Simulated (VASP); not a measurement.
Data:

```
AuCu3
1.0
    4.00063     0.00000     0.00000
    0.00000     4.00063     0.00000
    0.00000     0.00000     4.00063
Cu Au
3 1
Direct
  0.00000   0.50000   0.50000
  0.50000   0.00000   0.50000
  0.50000   0.50000   0.00000
  0.00000   0.00000   0.00000
```

These are vdW-DF2, VASP's PBE PAW potentials (set 64) (plane waves; VASP 6.6.1) values and carry that method's errors. Settings: 520 eV cut-off, 8×8×8 Γ-centred mesh, first-order Methfessel-Paxton smearing of 0.10 eV, potentials Cu Au.

Problem. Give the stress tensor in GPa (positive for a compressed cell).

Solution. 
```
-5.17   0.00   0.00
 0.00  -5.17   0.00
 0.00   0.00  -5.17
```
The pressure is its mean diagonal, -5.17 GPa.

The compound is Cu3Au in the L1_2 structure. This cell is one point of a volume scan, at 1.06 of the reference volume.
